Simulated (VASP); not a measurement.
# Which magnetic order does NiS take?

Wanted: the lowest of several collinear orders of NiS. The start is a cell from a database of measured crystal structures.

Method: PBEsol, DFT+U (Ni d 6 eV), spin-polarised, from parallel moments; plane waves and PAW (Ni, S), in the first sound run; inputs show where later runs differ, in VASP 6.6.1.

The database entry behind the starting cell differs from later determinations by our own check (about 0.4 % short), so it need not match the best structure at ambient conditions.

### Step 1. Set-up

The structure is hexagonal, space group P6_3/mmc (No. 194). Conventional cell: a = 3.425 Å, b = 3.425 Å, c = 5.340 Å, α = 90.00°, β = 90.00°, γ = 120.00°. Nearest to Ni lie 6 S at 2.39 Å and 2 Ni at 2.67 Å. Nearest to S lie 6 Ni at 2.39 Å. Farther neighbours and most contacts between anions are not listed.

### Step 2. Magnetic order, 4 atoms, start order ferro

Each run starts from other signs of the moments at the same geometry and cutoff; gentle mixing helps it keep them. Any wave vector in a name is a fraction of the reciprocal vectors of the first cell as typed.

The input, INCAR:

```
SYSTEM = NiS
PREC = Accurate
ENCUT = 350
EDIFF = 1E-06
NELM = 150
ISMEAR = -1
SIGMA = 0.05
LREAL = .FALSE.
ALGO = Normal
GGA = PS
NBANDS = 25
ISPIN = 2
MAGMOM = 2 2 0 0
LDAU = .TRUE.
LDAUTYPE = 2
LDAUL = 2 -1
LDAUU = 6 0
LDAUJ = 0 0
LDAUPRINT = 1
LASPH = .TRUE.
LMAXMIX = 4
LORBIT = 11
LWAVE = .FALSE.
LCHARG = .TRUE.
KPAR = 4
AMIX = 0.2
BMIX = 1E-04
AMIX_MAG = 0.8
BMIX_MAG = 1E-04
```

The input, POSCAR:

```
NiS
1.0
    3.4250000000      0.0000000000      0.0000000000
   -1.7125000000      2.9661370080      0.0000000000
    0.0000000000      0.0000000000      5.3400000000
Ni S
2 2
Direct
    0.0000000000      0.0000000000      0.0000000000
    0.0000000000      0.0000000000      0.5000000000
    0.3333333333      0.6666666667      0.2500000000
    0.6666666667      0.3333333333      0.7500000000
```

The input, KPOINTS:

```
Automatic mesh
0
Gamma
10 10 6
0 0 0
```

Potentials, in the order of the species: Ni and S (PBE family, release 64).

Started as:

```
$ mpirun -np 4 vasp_std
```

The log of the run:

```text
[banner, memory and clock lines left out]
running    4 mpi-ranks, on    1 nodes
 distrk:  each k-point on    1 cores,    4 groups
 distr:  one band on    1 cores,    1 groups

 POSCAR found type information on POSCAR NiS
 POSCAR found :  2 types and       4 ions
|                                                                             |
|               ----> ADVICE to this user running VASP <----                  |
|                                                                             |
|     You enforced a specific xc type in the INCAR file but a different       |
|     [... a line on the potential file left out ...]
|     I HOPE YOU KNOW WHAT YOU ARE DOING!                                     |
|                                                                             |

 LDA part: xc-table for (Slater+PW92), standard interpolation
 POSCAR, INCAR and KPOINTS ok, starting setup
 FFT: planning ... GRIDC
 FFT: planning ... GRID_SOFT
 FFT: planning ... GRID
 WAVECAR not read
 entering main loop
       N       E                     dE             d eps       ncg     rms          rms(c)
DAV:   1     0.181780578345E+03    0.18178E+03   -0.11323E+04  5680   0.110E+03
DAV:   2    -0.326951846608E+00   -0.18211E+03   -0.17058E+03  5909   0.260E+02
DAV:   3    -0.154420427468E+02   -0.15115E+02   -0.14722E+02  6726   0.880E+01
DAV:   4    -0.157747466744E+02   -0.33270E+00   -0.33191E+00  6739   0.131E+01
DAV:   5    -0.157833217582E+02   -0.85751E-02   -0.85723E-02  6946   0.210E+00    0.218E+01
DAV:   6    -0.150466699368E+02    0.73665E+00   -0.90839E+00  6669   0.545E+01    0.162E+01
DAV:   7    -0.155508579448E+02   -0.50419E+00   -0.10814E+00  6574   0.174E+01    0.111E+01
DAV:   8    -0.159718464004E+02   -0.42099E+00   -0.49509E-01  8568   0.107E+01    0.794E+00
DAV:   9    -0.162416715237E+02   -0.26983E+00   -0.34110E-01  7629   0.134E+01    0.698E+00
DAV:  10    -0.163936028930E+02   -0.15193E+00   -0.81192E-01  8191   0.228E+01    0.348E+00
DAV:  11    -0.164380187761E+02   -0.44416E-01   -0.36061E-01  6543   0.840E+00    0.194E+00
DAV:  12    -0.164753774465E+02   -0.37359E-01   -0.46171E-02  7464   0.406E+00    0.657E-01
DAV:  13    -0.164790009203E+02   -0.36235E-02   -0.18104E-02  7054   0.237E+00    0.900E-01
DAV:  14    -0.164831502756E+02   -0.41494E-02   -0.52093E-03  6811   0.174E+00    0.548E-01
DAV:  15    -0.164853195662E+02   -0.21693E-02   -0.12483E-02  7205   0.261E+00    0.620E-02
DAV:  16    -0.164859215337E+02   -0.60197E-03   -0.56393E-03  6025   0.489E-01    0.102E-01
DAV:  17    -0.164858892188E+02    0.32315E-04   -0.93360E-05  7722   0.111E-01    0.869E-02
DAV:  18    -0.164858781287E+02    0.11090E-04   -0.81821E-05  7800   0.216E-01    0.435E-02
DAV:  19    -0.164858696154E+02    0.85133E-05   -0.53353E-05  8523   0.136E-01    0.239E-02
DAV:  20    -0.164858751121E+02   -0.54967E-05   -0.16161E-05  6109   0.406E-02    0.111E-02
DAV:  21    -0.164858790880E+02   -0.39760E-05   -0.52489E-06  6552   0.481E-02    0.593E-03
DAV:  22    -0.164858794209E+02   -0.33285E-06   -0.46025E-06  6660   0.371E-02
   1 F= -.16485879E+02 E0= -.16483796E+02  d E =-.416690E-02  mag=     3.9602
```

Run time: 38 s. Hardware: 4 MPI ranks of Intel Xeon Platinum 8375C at 2.90GHz (Ice Lake), shared host; peak memory 0.77 GiB; 2.2 min of CPU time.

The logs omit lines about the potential files and the build; timing stands in the text.

Parts of OUTCAR (step 2):

```text
ion  position               nearest neighbor table
   1  0.000  0.000  0.000-   3 2.39   4 2.39   4 2.39   3 2.39   4 2.39   3 2.39   2 2.67   2 2.67

  LATTYP: Found a hexagonal cell.
 ALAT       =     3.4250000000
 C/A-ratio  =     1.5591240876

 Subroutine GETGRP returns: Found 24 space group operations
 (whereof 12 operations were pure point group operations)

The static configuration has the point symmetry D_3d.
 The point group associated with its full space group is D_6h.

 Found     56 irreducible k-points:

   k-points           NKPTS =     56   k-points in BZ     NKDIM =     56   number of bands    NBANDS=     25

   dimension x,y,z NGX =    24 NGY =   24 NGZ =   36
   dimension x,y,z NGXF=    48 NGYF=   48 NGZF=   72

   ENCUT  =  350.0 eV  25.72 Ry    5.07 a.u.   5.22  5.22  8.15*2*pi/ulx,y,z

   NELECT =      32.0000    total number of electrons

 k-points in reciprocal lattice and weights: Automatic mesh
   0.00000000  0.00000000  0.00000000       0.002
   0.10000000  0.00000000  0.00000000       0.010
   0.20000000  0.00000000  0.00000000       0.010
   0.30000000 -0.00000000  0.00000000       0.010
   0.40000000  0.00000000  0.00000000       0.010
   0.50000000  0.00000000  0.00000000       0.005
   0.10000000  0.10000000  0.00000000       0.010
   0.20000000  0.10000000  0.00000000       0.020
   0.30000000  0.10000000  0.00000000       0.020
[...]
0.40000000  0.20000000  0.50000000       0.010
   0.30000000  0.30000000  0.50000000       0.010

atom =   1  type =  1  l = 2

 onsite density matrix

spin component  1

  0.9848  0.0000 -0.0000 -0.0233 -0.0000
  0.0000  1.0014 -0.0000 -0.0000 -0.0233
 -0.0000 -0.0000  0.9712  0.0000  0.0000
 -0.0233 -0.0000  0.0000  1.0014  0.0000
 -0.0000 -0.0233  0.0000  0.0000  0.9848

spin component  2

  0.7180 -0.0000  0.0000  0.3346 -0.0000
 -0.0000  0.4910  0.0000  0.0000  0.3346
  0.0000  0.0000  0.9633  0.0000  0.0000
  0.3346  0.0000  0.0000  0.4910 -0.0000
 -0.0000  0.3346  0.0000 -0.0000  0.7180

 occupancies and eigenvectors

  o =  0.2512  v =  0.0000  0.0000  0.0000  0.0000  0.0000  0.5826  0.0000 -0.0000 -0.8128  0.0000      0.0000  0.0000  0.0000  0.0000  0.0000  0.0000  0.0000  0.0000  0.0000  0.0000
  o =  0.2512  v =  0.0000  0.0000  0.0000  0.0000  0.0000  0.0000 -0.8128 -0.0000  0.0000  0.5826      0.0000  0.0000  0.0000  0.0000  0.0000  0.0000  0.0000  0.0000  0.0000  0.0000
  o =  0.9578  v =  0.0000  0.0000  0.0000  0.0000  0.0000 -0.8128  0.0000 -0.0000 -0.5826  0.0000      0.0000  0.0000  0.0000  0.0000  0.0000  0.0000  0.0000  0.0000  0.0000  0.0000
  o =  0.9578  v =  0.0000  0.0000  0.0000  0.0000  0.0000  0.0000 -0.5826  0.0000 -0.0000 -0.8128      0.0000  0.0000  0.0000  0.0000  0.0000  0.0000  0.0000  0.0000  0.0000  0.0000
  o =  0.9633  v =  0.0000  0.0000  0.0000  0.0000  0.0000  0.0000  0.0000  1.0000  0.0000  0.0000      0.0000  0.0000  0.0000  0.0000  0.0000  0.0000  0.0000  0.0000  0.0000  0.0000
  o =  0.9684  v = -0.8172 -0.0000  0.0000 -0.5764 -0.0000  0.0000  0.0000  0.0000  0.0000  0.0000      0.0000  0.0000  0.0000  0.0000  0.0000  0.0000  0.0000  0.0000  0.0000  0.0000
  o =  0.9684  v = -0.0000  0.5764 -0.0000 -0.0000  0.8172  0.0000  0.0000  0.0000  0.0000  0.0000      0.0000  0.0000  0.0000  0.0000  0.0000  0.0000  0.0000  0.0000  0.0000  0.0000
  o =  0.9712  v =  0.0000 -0.0000 -1.0000  0.0000 -0.0000  0.0000  0.0000  0.0000  0.0000  0.0000      0.0000  0.0000  0.0000  0.0000  0.0000  0.0000  0.0000  0.0000  0.0000  0.0000
  o =  1.0178  v = -0.5764  0.0000 -0.0000  0.8172 -0.0000  0.0000  0.0000  0.0000  0.0000  0.0000      0.0000  0.0000  0.0000  0.0000  0.0000  0.0000  0.0000  0.0000  0.0000  0.0000
  o =  1.0178  v = -0.0000 -0.8172  0.0000  0.0000  0.5764  0.0000  0.0000  0.0000  0.0000  0.0000      0.0000  0.0000  0.0000  0.0000  0.0000  0.0000  0.0000  0.0000  0.0000  0.0000

atom =   2  type =  1  l = 2

 onsite density matrix

spin component  1

  0.9848 -0.0000 -0.0000  0.0233 -0.0000
 -0.0000  1.0014  0.0000 -0.0000  0.0233
 -0.0000  0.0000  0.9712  0.0000  0.0000
  0.0233 -0.0000  0.0000  1.0014 -0.0000
 -0.0000  0.0233  0.0000 -0.0000  0.9848

spin component  2

  0.7180  0.0000 -0.0000 -0.3346 -0.0000
  0.0000  0.4910 -0.0000  0.0000 -0.3346
 -0.0000 -0.0000  0.9633  0.0000  0.0000
 -0.3346  0.0000  0.0000  0.4910  0.0000
 -0.0000 -0.3346  0.0000  0.0000  0.7180

 occupancies and eigenvectors

  o =  0.2512  v =  0.0000  0.0000  0.0000  0.0000  0.0000 -0.5826  0.0000 -0.0000 -0.8128  0.0000      0.0000  0.0000  0.0000  0.0000  0.0000  0.0000  0.0000  0.0000  0.0000  0.0000
  o =  0.2512  v =  0.0000  0.0000  0.0000  0.0000  0.0000 -0.0000 -0.8128  0.0000 -0.0000 -0.5826      0.0000  0.0000  0.0000  0.0000  0.0000  0.0000  0.0000  0.0000  0.0000  0.0000
  o =  0.9578  v =  0.0000  0.0000  0.0000  0.0000  0.0000  0.8128  0.0000  0.0000 -0.5826 -0.0000      0.0000  0.0000  0.0000  0.0000  0.0000  0.0000  0.0000  0.0000  0.0000  0.0000
  o =  0.9578  v =  0.0000  0.0000  0.0000  0.0000  0.0000 -0.0000  0.5826  0.0000  0.0000 -0.8128      0.0000  0.0000  0.0000  0.0000  0.0000  0.0000  0.0000  0.0000  0.0000  0.0000
  o =  0.9633  v =  0.0000  0.0000  0.0000  0.0000  0.0000 -0.0000 -0.0000  1.0000  0.0000  0.0000      0.0000  0.0000  0.0000  0.0000  0.0000  0.0000  0.0000  0.0000  0.0000  0.0000
  o =  0.9684  v = -0.8172 -0.0000 -0.0000  0.5764 -0.0000  0.0000  0.0000  0.0000  0.0000  0.0000      0.0000  0.0000  0.0000  0.0000  0.0000  0.0000  0.0000  0.0000  0.0000  0.0000
  o =  0.9684  v =  0.0000 -0.5764 -0.0000  0.0000  0.8172  0.0000  0.0000  0.0000  0.0000  0.0000      0.0000  0.0000  0.0000  0.0000  0.0000  0.0000  0.0000  0.0000  0.0000  0.0000
  o =  0.9712  v =  0.0000 -0.0000  1.0000  0.0000  0.0000  0.0000  0.0000  0.0000  0.0000  0.0000      0.0000  0.0000  0.0000  0.0000  0.0000  0.0000  0.0000  0.0000  0.0000  0.0000
  o =  1.0178  v =  0.5764 -0.0000 -0.0000  0.8172 -0.0000  0.0000  0.0000  0.0000  0.0000  0.0000      0.0000  0.0000  0.0000  0.0000  0.0000  0.0000  0.0000  0.0000  0.0000  0.0000
  o =  1.0178  v =  0.0000 -0.8172 -0.0000 -0.0000 -0.5764  0.0000  0.0000  0.0000  0.0000  0.0000      0.0000  0.0000  0.0000  0.0000  0.0000  0.0000  0.0000  0.0000  0.0000  0.0000

 average (electrostatic) potential at core
       1 -83.7806       2 -83.7806       3 -83.1701       4 -83.1701

 E-fermi :   8.3245

 spin component 1
 k-point     1 :       0.0000    0.0000    0.0000
  band No.  band energies     occupation
    ...
     14       7.1421      1.00000
     15       7.1421      1.00000
     16       7.7974      0.99997
     17       8.1656      0.96000
     18       8.1656      0.96000
     19      12.0897      0.00000
     20      12.5942      0.00000
     21      15.1686      0.00000
     22      15.1686      0.00000
     23      17.5157      0.00000
    ...

 k-point     2 :       0.1000    0.0000    0.0000
  band No.  band energies     occupation
    ...
     14       6.3670      1.00000
     15       6.8721      1.00000
     16       7.6560      1.00000
     17       7.8469      0.99993
     18       8.2165      0.89668
     19      12.7673      0.00000
     20      13.2368      0.00000
     21      14.8535      0.00000
     22      15.6124      0.00000
     23      16.8177      0.00000
    ...

 k-point     3 :       0.2000    0.0000    0.0000
  band No.  band energies     occupation
    ...
     14       5.0202      1.00000
     15       6.2706      1.00000
     16       6.5568      1.00000
     17       7.8851      0.99985
     18       8.2833      0.69507
     19      13.1583      0.00000
     20      14.1094      0.00000
     21      14.8369      0.00000
     22      15.4106      0.00000
     23      16.1877      0.00000
    ...

 k-point     4 :       0.3000   -0.0000    0.0000
  band No.  band energies     occupation
    ...
     14       4.1438      1.00000
     15       5.3484      1.00000
     16       5.6074      1.00000
     17       7.6549      1.00000
     18       8.3227      0.50902
     19      12.6771      0.00000
     20      13.4854      0.00000
     21      13.7707      0.00000
     22      15.2494      0.00000
     23      16.9826      0.00000
    ...

 k-point     5 :       0.4000    0.0000    0.0000
  band No.  band energies     occupation
    ...
     13       3.4626      1.00000
     14       3.9560      1.00000
     15       4.3187      1.00000
     16       5.0740      1.00000
     17       7.1174      1.00000
     18       8.3419      0.41414
     19      12.3377      0.00000
     20      12.8867      0.00000
     21      13.1656      0.00000
     22      14.6535      0.00000
    ...

 k-point     6 :       0.5000    0.0000    0.0000
  band No.  band energies     occupation
    ...
     13       3.1770      1.00000
     14       3.6749      1.00000
     15       3.9378      1.00000
     16       4.8585      1.00000
     17       6.7990      1.00000
     18       8.3475      0.38733
     19      12.2368      0.00000
     20      12.7558      0.00000
     21      12.9241      0.00000
     22      14.4478      0.00000
    ...

  Total        1.6011928      1.6011928      2.4197267     -0.0000000      0.0000000      0.0000000
  in kB       47.2891130     47.2891130     71.4634295     -0.0000000      0.0000000      0.0000000
  external PRESSURE =      55.3472185 kB  Pullay stress =       0.0000000 kB

  energy-cutoff  :      350.00
  volume of cell :       54.25
      direct lattice vectors                 reciprocal lattice vectors
     3.425000000  0.000000000  0.000000000     0.291970803  0.168569422  0.000000000
    -1.712500000  2.966137008  0.000000000     0.000000000  0.337138843  0.000000000
     0.000000000  0.000000000  5.340000000     0.000000000  0.000000000  0.187265918

 POSITION                                       TOTAL-FORCE (eV/Angst)
 -----------------------------------------------------------------------------------
      0.00000      0.00000      0.00000         0.000000      0.000000      0.000000
      0.00000      0.00000      2.67000         0.000000      0.000000      0.000000
     -0.00000      1.97742      1.33500         0.000000     -0.000000      0.000000
      1.71250      0.98871      4.00500        -0.000000      0.000000     -0.000000
 -----------------------------------------------------------------------------------
    total drift:                               -0.000000      0.000000      0.000000

  FREE ENERGIE OF THE ION-ELECTRON SYSTEM (eV)
  ---------------------------------------------------
  free  energy   TOTEN  =       -16.4858794209 eV

  energy  without entropy=      -16.4817125199  energy(sigma->0) =      -16.48379597

 total charge
# of ion       s       p       d       tot
------------------------------------------
    1        0.396   0.479   8.296   9.172
    2        0.396   0.479   8.296   9.172
    3        1.315   2.437   0.000   3.752
    4        1.315   2.437   0.000   3.752
--------------------------------------------------
tot          3.423   5.832  16.593  25.847

 magnetization (x)
# of ion       s       p       d       tot
------------------------------------------
    1        0.015   0.026   1.560   1.601
    2        0.015   0.026   1.560   1.601
    3        0.034   0.226   0.000   0.261
    4        0.034   0.226   0.000   0.261
--------------------------------------------------
tot          0.099   0.504   3.120   3.724

[... 6 further parts left out ...]
```

The magnetic state follows from one typed start and may not be the lowest. The PAW data sets were made with PBE, which is usual practice but a small mismatch for other functionals.

Numbers from this step:

* electronic cycles: 22
* electrons: 32
* free energy (TOTEN): -16.49 eV
* energy at zero smearing: -16.48 eV
* Fermi energy: 8.325 eV
* moment of the cell, from the last line of the log: 3.960 μB
* metallic: yes

Spin moment in the PAW sphere by atom:

| atom | spin moment in the PAW sphere (μB) |
| --- | --- |
| Ni1 | 1.60 |
| Ni2 | 1.60 |
| S3 | 0.26 |
| S4 | 0.26 |

Spin density in the ac plane at fractional y = 0.000, with atoms of Ni within 0.2 Å of it.

Values in e/Å³, 21 rows by 14 columns, each cell a mean:
```
2.1 1.6 0.7 0.1 0.0 0.0 0.0 0.0 0.0 0.0 0.0 0.2 0.9 1.8
0.7 0.7 0.4 0.1 0.0 0.0 0.0 0.0 0.0 0.0 0.0 0.1 0.5 0.7
0.1 0.1 0.1 0.0 0.0 0.0 0.0 0.0 0.0 0.0 0.0 0.0 0.1 0.1
0.0 0.0 0.0 0.0 0.0 0.0 0.0 0.0 0.0 0.0 0.0 0.0 0.0 0.0
0.0 0.0 0.0 0.0 0.0 0.0 0.0 0.0 0.0 0.0 0.0 0.0 0.0 0.0
0.0 0.0 0.0 0.0 0.0 0.0 0.0 0.0 0.0 0.0 0.0 0.0 0.0 0.0
0.0 0.0 0.0 0.0 0.0 0.0 0.0 0.0 0.0 0.0 0.0 0.0 0.0 0.0
0.2 0.2 0.1 0.0 0.0 0.0 0.0 0.0 0.0 0.0 0.0 0.1 0.2 0.2
1.1 1.0 0.5 0.1 0.0 0.0 0.0 0.0 0.0 0.0 0.0 0.2 0.6 1.1
2.4 1.8 0.8 0.1 0.0 0.0 0.0 0.0 0.0 0.0 0.0 0.2 1.0 2.0
2.6 1.9 0.8 0.1 0.0 0.0 0.0 0.0 0.0 0.0 0.0 0.2 1.0 2.1
1.4 1.2 0.6 0.1 0.0 0.0 0.0 0.0 0.0 0.0 0.0 0.2 0.7 1.3
0.3 0.3 0.2 0.1 0.0 0.0 0.0 0.0 0.0 0.0 0.0 0.1 0.2 0.3
0.0 0.0 0.0 0.0 0.0 0.0 0.0 0.0 0.0 0.0 0.0 0.0 0.0 0.0
0.0 0.0 0.0 0.0 0.0 0.0 0.0 0.0 0.0 0.0 0.0 0.0 0.0 0.0
0.0 0.0 0.0 0.0 0.0 0.0 0.0 0.0 0.0 0.0 0.0 0.0 0.0 0.0
0.0 0.0 0.0 0.0 0.0 0.0 0.0 0.0 0.0 0.0 0.0 0.0 0.0 0.0
0.0 0.1 0.1 0.0 0.0 0.0 0.0 0.0 0.0 0.0 0.0 0.0 0.1 0.0
0.5 0.5 0.3 0.1 0.0 0.0 0.0 0.0 0.0 0.0 0.0 0.1 0.4 0.5
1.8 1.5 0.7 0.1 0.0 0.0 0.0 0.0 0.0 0.0 0.0 0.2 0.8 1.6
2.7 2.0 0.8 0.1 0.0 0.0 0.0 0.0 0.0 0.0 0.0 0.2 1.0 2.2
```
Columns run along a (3.4 Å), rows up along c (5.3 Å). Atoms in or near the plane, at fractional coordinates: Ni at (0.00, 0.00), Ni at (0.00, 0.50).

Valence density in the ac plane at fractional y = 0.000, with atoms of Ni within 0.2 Å of it. It is the smooth field of the valence electrons, not physical close to the nuclei.

Values in e/Å³, 21 rows by 14 columns, each cell a mean:
```
10  8  3  1  0  0  0  0  0  0  0  1  4  8
 5  4  2  1  0  0  0  0  0  0  0  1  2  4
 2  1  1  0  0  0  0  0  0  0  0  0  1  1
 0  0  0  0  0  0  0  0  0  0  0  0  0  0
 0  0  0  0  0  0  0  0  0  0  0  0  0  0
 0  0  0  0  0  0  0  0  0  0  0  0  0  0
 0  0  0  0  0  0  0  0  0  0  0  0  0  0
 2  2  1  0  0  0  0  0  0  0  0  0  1  2
 7  5  2  1  0  0  0  0  0  0  0  1  3  5
12  9  4  1  0  0  0  0  0  0  0  1  5  9
12  9  4  1  0  0  0  0  0  0  0  2  5 10
 8  6  2  1  0  0  0  0  0  0  0  1  3  6
 3  2  1  0  0  0  0  0  0  0  0  0  1  2
 1  1  0  0  0  0  0  0  0  0  0  0  0  1
 0  0  0  0  0  0  0  0  0  0  0  0  0  0
 0  0  0  0  0  0  0  0  0  0  0  0  0  0
 0  0  0  0  0  0  0  0  0  0  0  0  0  0
 1  1  0  0  0  0  0  0  0  0  0  0  0  1
 4  3  1  0  0  0  0  0  0  0  0  1  2  3
 9  7  3  1  0  0  0  0  0  0  0  1  4  7
13 10  5  1  0  0  0  0  0  0  0  2  5 11
```
Columns run along a (3.4 Å), rows up along c (5.3 Å). Atoms in or near the plane, at fractional coordinates: Ni at (0.00, 0.00), Ni at (0.00, 0.50).

The largest moment at the end is 1.60 μB, and the moments of the cell sum to 3.96 μB.

[end of part 1 of 5]

[Lines on the potential files, build, host, timing and source positions are cut from VASP's logs without a mark.]

[Logs are printed without paths, hosts, clocks, repeated set-up lines and the standing remarks that a program may print on its own settings, such as how far it seeks lower states.]

[Hosts, paths, dates, database ids (printed as entryN), source tags and the programs' standing remarks are cut or masked in the printed files.]

[Runs that stopped without an error message from VASP are left out.]

[In band tables of VASP the shares of atoms and orbitals are scaled to a sum of 1 inside the atoms' spheres.]
